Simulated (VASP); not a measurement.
```
CELL_PARAMETERS angstrom
      0.00000     3.17727     3.17727
      3.17727     0.00000     3.17727
      3.17727     3.17727     0.00000
ATOMIC_POSITIONS crystal
  Mg 0.25000 0.25000 0.25000
  Mg 0.75000 0.75000 0.75000
  Ge 0.00000 0.00000 0.00000
```

Computed with r2SCAN meta-GGA, VASP's PBE PAW potentials (set 64) (plane waves; VASP). Numerical set-up: 400 eV cut-off, 14×14×14 Γ-centred mesh, Gaussian smearing of 0.010 eV, potentials Mg Ge_d.

Task: What does the run give for the energy per atom (σ→0), band gap (on the k-mesh) with the smallest direct gap where there is one?

Result: 
```yaml
band gap (on the k-mesh): 0.43 eV
smallest direct gap (on the k-mesh): 1.69 eV
energy per atom (σ→0): -7.742 eV/atom
```

The compound is Mg2Ge in the antifluorite structure. It was relaxed first.
